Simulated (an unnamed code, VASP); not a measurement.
## CsAgMoO4 in two plane-wave programs

Aim: how closely do two programs agree when they are given the same cell, functional and k mesh? The cell is generated by rule, not measured, and may not be a known phase. The cell is taken from a series of runs on this material, whose earlier steps may have relaxed, scaled, displaced or heated it; both programs get it as it stands.

Calculated with the unnamed code; plane waves, with VASP 6.6.1 beside it; PBE with D4.

The structure was built from a prototype and need not be the compound's stable phase.

## (1) Set-up

It takes space group F-43m (No. 216, cubic). Conventional cell: a = 9.132 Å, b = 9.132 Å, c = 9.132 Å, α = 90.00°, β = 90.00°, γ = 90.00°. Cs has 12 O at 3.83 Å nearest. Nearest to Ag lie 4 O at 2.19 Å. Nearest to Mo lie 4 O at 1.77 Å. O has 1 Mo at 1.77 Å and 1 Ag at 2.19 Å and 3 Cs at 3.83 Å nearest. Farther neighbours and most contacts between anions are not listed.

## (2) VASP: relaxation of cell and atoms, PBE with D4

The relaxed volume is the usual yardstick between codes: in a stiff, nearly cubic crystal its relative difference is about their pressure difference at one cell divided by the bulk modulus.

Lines of VASP's logs that name or quote its potential files are left out.

Input file INCAR:

```
PREC = Accurate
ENCUT = 600
EDIFF = 1E-7
ISMEAR = 0
SIGMA = 0.01
LREAL = False
LASPH = True
NELM = 80
ALGO = Normal
ISIF = 3
LWAVE = False
LCHARG = False
GGA = PE
IVDW = 13
IBRION = 2
NSW = 80
EDIFFG = -0.001
```

Input file POSCAR:

```
CsAgMoO4
1.0
    0.0000000000      4.5658373152      4.5658373152
    4.5658373152      0.0000000000      4.5658373152
    4.5658373152      4.5658373152      0.0000000000
Cs Ag Mo O
1 1 1 4
Direct
    0.7500000000      0.7500000000      0.7500000000
    0.5000000000      0.5000000000      0.5000000000
    0.2500000000      0.2500000000      0.2500000000
    0.9148221686      0.3617259438      0.3617259438
    0.3617259438      0.3617259438      0.9148221686
    0.3617259438      0.9148221686      0.3617259438
    0.3617259438      0.3617259438      0.3617259438
```

Input file KPOINTS:

```
regular mesh
0
Gamma
  4 4 4
```

PAW data sets: Cs_sv, Ag, Mo_sv and O (PBE family, release 64).

Command:

```sh
$ mpirun -np 1 vasp_std > vasp.out
```

Numbers of over 12 decimals in the logs are rounded to 6 here.

Log:

```text
[banner, memory and clock lines left out]
POSCAR found type information on POSCAR CsAgMoO
 POSCAR found :  4 types and       7 ions
 LDA part: xc-table for (Slater+PW92), standard interpolation
 POSCAR, INCAR and KPOINTS ok, starting setup
 FFT: planning ... GRIDC
 FFT: planning ... GRID_SOFT
 FFT: planning ... GRID
 WAVECAR not read
 entering main loop
N       E                     dE             d eps       ncg     rms          rms(c)
DAV:   1     0.515425341625E+03    0.51543E+03   -0.32395E+04   608   0.170E+03
DAV:   2    -0.136096405788E+02   -0.52903E+03   -0.52200E+03   688   0.373E+02
DAV:   3    -0.561252258214E+02   -0.42516E+02   -0.42311E+02   692   0.111E+02
DAV:   4    -0.569206143430E+02   -0.79539E+00   -0.79351E+00   696   0.151E+01
DAV:   5    -0.569411804489E+02   -0.20566E-01   -0.20550E-01   688   0.213E+00    0.629E+01
DAV:   6    -0.477691797040E+02    0.91720E+01   -0.85370E+01   628   0.578E+01    0.128E+01
DAV:   7    -0.463785158657E+02    0.13907E+01   -0.25597E+01   636   0.322E+01    0.185E+01
DAV:   8    -0.459036100712E+02    0.47491E+00   -0.18371E+00   626   0.954E+00    0.635E+00
DAV:   9    -0.458381765759E+02    0.65433E-01   -0.50768E-01   768   0.446E+00    0.168E+00
DAV:  10    -0.458398783102E+02   -0.17017E-02   -0.43510E-02   632   0.142E+00    0.436E-01
DAV:  11    -0.458445599747E+02   -0.46817E-02   -0.64451E-03   604   0.571E-01    0.139E-01
DAV:  12    -0.458455527128E+02   -0.99274E-03   -0.32715E-03   624   0.273E-01    0.972E-02
DAV:  13    -0.458455161928E+02    0.36520E-04   -0.43128E-04   656   0.152E-01    0.681E-02
DAV:  14    -0.458454926750E+02    0.23518E-04   -0.12812E-04   598   0.642E-02    0.231E-02
DAV:  15    -0.458454904365E+02    0.22385E-05   -0.13250E-05   696   0.229E-02    0.164E-02
DAV:  16    -0.458454898332E+02    0.60335E-06   -0.12894E-06   584   0.786E-03    0.594E-03
DAV:  17    -0.458454896049E+02    0.22821E-06   -0.11449E-06   616   0.682E-03    0.276E-03
DAV:  18    -0.458454895645E+02    0.40489E-07   -0.83067E-08   424   0.200E-03
   1 F= -.46824717E+02 E0= -.46824717E+02  d E =-.468247E+02
[...]
2 F= -.46806603E+02 E0= -.46806603E+02  d E =0.181134E-01
[...]
3 F= -.46835267E+02 E0= -.46835267E+02  d E =-.105506E-01
[...]
4 F= -.46841919E+02 E0= -.46841919E+02  d E =-.665123E-02
       N       E                     dE             d eps       ncg     rms          rms(c)
DAV:   1    -0.459002298738E+02   -0.17597E-01   -0.57103E-01   564   0.530E+00    0.919E-01
DAV:   2    -0.458883482984E+02    0.11882E-01   -0.36222E-02   590   0.134E+00    0.324E-01
DAV:   3    -0.458872954927E+02    0.10528E-02   -0.51471E-03   676   0.356E-01    0.254E-01
DAV:   4    -0.458872544241E+02    0.41069E-04   -0.56106E-04   644   0.160E-01    0.205E-01
DAV:   5    -0.458871851488E+02    0.69275E-04   -0.26021E-04   656   0.100E-01    0.236E-02
DAV:   6    -0.458871738030E+02    0.11346E-04   -0.63001E-05   634   0.447E-02    0.721E-03
DAV:   7    -0.458871731684E+02    0.63459E-06   -0.38156E-06   730   0.127E-02    0.660E-03
DAV:   8    -0.458871725252E+02    0.64313E-06   -0.69064E-07   616   0.534E-03    0.163E-03
DAV:   9    -0.458871722950E+02    0.23019E-06   -0.11155E-07   456   0.243E-03    0.135E-03
DAV:  10    -0.458871723952E+02   -0.10021E-06   -0.27749E-08   368   0.116E-03    0.162E-04
DAV:  11    -0.458871723629E+02    0.32396E-07   -0.76129E-09   336   0.501E-04
   5 F= -.46842577E+02 E0= -.46842577E+02  d E =-.730948E-02
[... lines that VASP prints between these steps are left out, but for these:]
 reached required accuracy - stopping structural energy minimisation
```

OUTCAR, selected parts (step 2):

```text
 ion  position               nearest neighbor table
   1  0.750  0.750  0.750-
   2  0.500  0.500  0.500-   7 2.19   5 2.19   6 2.19   4 2.19
   3  0.250  0.250  0.250-   4 1.77   5 1.77   6 1.77   7 1.77
   4  0.915  0.362  0.362-   3 1.77   2 2.19
   5  0.362  0.362  0.915-   3 1.77   2 2.19
   6  0.362  0.915  0.362-   3 1.77   2 2.19
   7  0.362  0.362  0.362-   3 1.77   2 2.19

----------------------------------------------------------------------------------------

  volume of cell :     190.3668

  direct lattice vectors                    reciprocal lattice vectors
     0.000000000  4.565837315  4.565837315    -0.109508939  0.109508939  0.109508939
     4.565837315  0.000000000  4.565837315     0.109508939 -0.109508939  0.109508939
     4.565837315  4.565837315  0.000000000     0.109508939  0.109508939 -0.109508939

 Following reciprocal coordinates:
            Coordinates               Weight
  0.000000  0.000000  0.000000      1.000000
  0.250000  0.000000  0.000000      8.000000
  0.500000  0.000000  0.000000      4.000000
  0.250000  0.250000  0.000000      6.000000
  0.500000  0.250000  0.000000     24.000000
 -0.250000  0.250000  0.000000     12.000000
  0.500000  0.500000  0.000000      3.000000
 -0.250000  0.500000  0.250000      6.000000
   k-points           NKPTS =      8   k-points in BZ     NKDIM =      8   number of bands    NBANDS=     34
   number of dos      NEDOS =    301   number of ions     NIONS =      7
   total plane-waves  NPLWV = 157464
   dimension x,y,z NGX =    54 NGY =   54 NGZ =   54
   dimension x,y,z NGXF=   108 NGYF=  108 NGZF=  108
   ions per type =               1   1   1   4
[...]
band No.  band energies     occupation
      1     -61.4217      2.00000
      2     -35.7617      2.00000
      3     -35.7616      2.00000
      4     -35.7616      2.00000
      5     -21.1785      2.00000
      6     -17.1815      2.00000
      7     -16.8004      2.00000
      8     -16.7584      2.00000
      9     -16.7584      2.00000
     10      -7.9674      2.00000
     11      -7.9674      2.00000
     12      -7.9576      2.00000
     13      -5.0051      2.00000
     14      -4.8907      2.00000
     15      -4.8907      2.00000
     16      -4.1411      2.00000
     17      -4.1411      2.00000
     18      -4.0232      2.00000
     19      -2.7800      2.00000
     20      -2.7800      2.00000
     21      -2.7602      2.00000
     22      -1.9621      2.00000
     23      -1.9621      2.00000
     24      -1.4516      2.00000
     25      -1.2518      2.00000
     26      -1.2518      2.00000
     27      -0.3816      2.00000
     28      -0.3816      2.00000
     29      -0.2419      2.00000
     30       3.5199      0.00000
     31       3.5199      0.00000
     32       3.5662      0.00000
     33       4.4267      0.00000
     34       5.1841      0.00000

 k-point     4 :       0.2500    0.2500    0.0000
  band No.  band energies     occupation
      1     -61.4217      2.00000
      2     -35.7617      2.00000
      3     -35.7616      2.00000
      4     -35.7616      2.00000
      5     -21.1790      2.00000
      6     -17.1943      2.00000
      7     -16.7861      2.00000
      8     -16.7585      2.00000
      9     -16.7585      2.00000
     10      -7.9650      2.00000
     11      -7.9612      2.00000
     12      -7.9612      2.00000
     13      -4.9894      2.00000
     14      -4.8770      2.00000
     15      -4.8770      2.00000
     16      -4.2496      2.00000
     17      -4.2065      2.00000
     18      -4.0394      2.00000
     19      -2.7203      2.00000
     20      -2.5465      2.00000
     21      -2.5465      2.00000
     22      -2.2165      2.00000
     23      -1.6475      2.00000
     24      -1.6475      2.00000
     25      -1.2676      2.00000
     26      -0.8366      2.00000
     27      -0.7829      2.00000
     28      -0.5475      2.00000
     29      -0.5475      2.00000
     30       3.1359      0.00000
     31       3.5431      0.00000
     32       3.5722      0.00000
     33       4.5642      0.00000
     34       5.3174      0.00000

 k-point     5 :       0.5000    0.2500    0.0000
  band No.  band energies     occupation
      1     -61.4217      2.00000
      2     -35.7617      2.00000
      3     -35.7616      2.00000
      4     -35.7616      2.00000
      5     -21.1784      2.00000
      6     -17.1731      2.00000
      7     -16.8096      2.00000
      8     -16.7584      2.00000
      9     -16.7581      2.00000
     10      -7.9711      2.00000
     11      -7.9659      2.00000
     12      -7.9614      2.00000
     13      -5.0048      2.00000
     14      -4.8752      2.00000
     15      -4.8696      2.00000
     16      -4.2062      2.00000
     17      -4.1120      2.00000
     18      -4.0045      2.00000
     19      -2.9359      2.00000
     20      -2.7536      2.00000
     21      -2.5588      2.00000
     22      -2.2678      2.00000
     23      -1.9937      2.00000
     24      -1.6849      2.00000
     25      -1.0765      2.00000
     26      -0.7630      2.00000
     27      -0.4761      2.00000
     28      -0.3419      2.00000
     29      -0.2531      2.00000
     30       3.3460      0.00000
     31       3.5488      0.00000
     32       3.7348      0.00000
     33       4.4975      0.00000
     34       5.0261      0.00000

 k-point     6 :      -0.2500    0.2500    0.0000
  band No.  band energies     occupation
      1     -61.4217      2.00000
      2     -35.7617      2.00000
      3     -35.7617      2.00000
      4     -35.7616      2.00000
      5     -21.1786      2.00000
      6     -17.1809      2.00000
      7     -16.8013      2.00000
      8     -16.7584      2.00000
      9     -16.7582      2.00000
     10      -7.9675      2.00000
     11      -7.9667      2.00000
     12      -7.9596      2.00000
     13      -4.9940      2.00000
     14      -4.8886      2.00000
     15      -4.8804      2.00000
     16      -4.1799      2.00000
     17      -4.1542      2.00000
     18      -4.0258      2.00000
     19      -2.9180      2.00000
     20      -2.6951      2.00000
     21      -2.4605      2.00000
     22      -2.1748      2.00000
     23      -2.0346      2.00000
     24      -1.6909      2.00000
     25      -1.0994      2.00000
     26      -0.8618      2.00000
     27      -0.5370      2.00000
     28      -0.3908      2.00000
     29      -0.3164      2.00000
     30       3.3771      0.00000
     31       3.5223      0.00000
     32       3.6423      0.00000
     33       4.5286      0.00000
     34       5.0681      0.00000

------------------------ aborting loop because EDIFF is reached ----------------------------------------

  DFT-D4 for vdW energy calculation

  Edisp (eV):   -0.95540

  FORCE on cell =-STRESS in cart. coord.  units (eV):
  Direction    XX          YY          ZZ          XY          YZ          ZX
  --------------------------------------------------------------------------------------
  augment   137.90390   137.90390   137.90390    -0.00006    -0.00006    -0.00006
  -------------------------------------------------------------------------------------
  Total      -0.00405    -0.00405    -0.00405    -0.00000    -0.00000     0.00000
  in kB      -0.03317    -0.03317    -0.03317    -0.00000    -0.00000     0.00000
  external pressure =       -0.03 kB  Pullay stress =        0.00 kB

 VOLUME and BASIS-vectors are now :
 -----------------------------------------------------------------------------
  energy-cutoff  :      600.00
  volume of cell :      195.67
      direct lattice vectors                 reciprocal lattice vectors
    -0.000000000  4.607818581  4.607818581    -0.108511217  0.108511217  0.108511217
     4.607818581 -0.000000000  4.607818581     0.108511217 -0.108511217  0.108511217
     4.607818581  4.607818581  0.000000000     0.108511217  0.108511217 -0.108511217

 POSITION                                       TOTAL-FORCE (eV/Angst)
 -----------------------------------------------------------------------------------
      6.91173      6.91173      6.91173         0.000000      0.000000      0.000000
      4.60782      4.60782      4.60782        -0.000000      0.000000      0.000000
      2.30391      2.30391      2.30391         0.000000      0.000000      0.000000
      3.32899      5.88665      5.88665        -0.000391      0.000391      0.000391
      5.88665      5.88665      3.32899         0.000391      0.000391     -0.000391
      5.88665      3.32899      5.88665         0.000391     -0.000391      0.000391
      3.32899      3.32899      3.32899        -0.000391     -0.000391     -0.000391
 -----------------------------------------------------------------------------------
    total drift:                                0.000000      0.000000      0.000000

  FREE ENERGIE OF THE ION-ELECTRON SYSTEM (eV)
  ---------------------------------------------------
  free  energy   TOTEN  =       -46.8425767936 eV

  energy  without entropy=      -46.8425767936  energy(sigma->0) =      -46.84257679

 reached required accuracy - stopping structural energy minimisation

[... 2 further parts left out ...]
```

CONTCAR:

```
CsAgMoO4
   1.00000000000000
    -0.0000000000000000    4.6078185814274084    4.6078185814274084
     4.6078185814274084   -0.0000000000000000    4.6078185814274084
     4.6078185814274084    4.6078185814274084    0.0000000000000000
  Cs              Ag              Mo              O
     1     1     1     4
Direct
     0.7500000000000000    0.7500000000000000    0.7500000000000000
     0.5000000000000000    0.5000000000000000    0.5000000000000000
     0.2500000000000000    0.2500000000000000    0.2500000000000000
     0.9163013170941019    0.3612328943019684    0.3612328943019684
     0.3612328943019684    0.3612328943019684    0.9163013170941019
     0.3612328943019684    0.9163013170941019    0.3612328943019684
     0.3612328943019684    0.3612328943019684    0.3612328943019684
```

This run has no spin polarisation, so a moment on Mo, if there is one, isn't seen.

(Continued in part 2 of 2.)

[Lines on the potential files, build, host, timing and source positions are cut from VASP's logs without a mark.]

[Logs are printed without paths, hosts, clocks, repeated set-up lines and the standing remarks that a program may print on its own settings, such as how far it seeks lower states.]

[Hosts, paths, dates, database ids (printed as entryN), source tags and the programs' standing remarks are cut or masked in the printed files.]

[VASP runs that did not converge can be left out without a line of their own.]
